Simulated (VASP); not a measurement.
Input:

```
Ti
1.0
    0.00000     2.90956     2.90956
    2.90956     0.00000     2.90956
    2.90956     2.90956     0.00000
Ti
2
Direct
  0.75000   0.75000   0.75000
  0.50000   0.50000   0.50000
```

Method: r2SCAN meta-GGA, VASP's PBE PAW potentials (set 64) (plane waves; VASP). Run with 400 eV cut-off, 10×10×10 Γ-centred mesh, first-order Methfessel-Paxton smearing of 0.10 eV, potentials Ti_sv.

Energy and stress use the plane-wave basis of the starting cell.

Q: The ions, cell shape and volume are relaxed. Which structure does the run end with?

A: 
```
Ti
1.0
    0.00000     2.77859     2.77859
    2.77859     0.00000     2.77859
    2.77859     2.77859     0.00000
Ti
2
Direct
  0.75000   0.75000   0.75000
  0.50000   0.50000   0.50000
```
Space group Fd-3m (227), at a tolerance of 0.03 Å.

Q: How do energy and volume change from the first to the last step?

A: The energy (σ→0) changes by -52.2 meV/atom and the volume by -12.9 %, in 5 ionic steps.

The structure was generated: Ti was put into the diamond type (Fd-3m), which need not be its known phase. This run relaxes it without spin polarisation, so a magnetic state, which could have another volume, isn't ruled out. Symmetry was kept, so distortions that lower it aren't found.
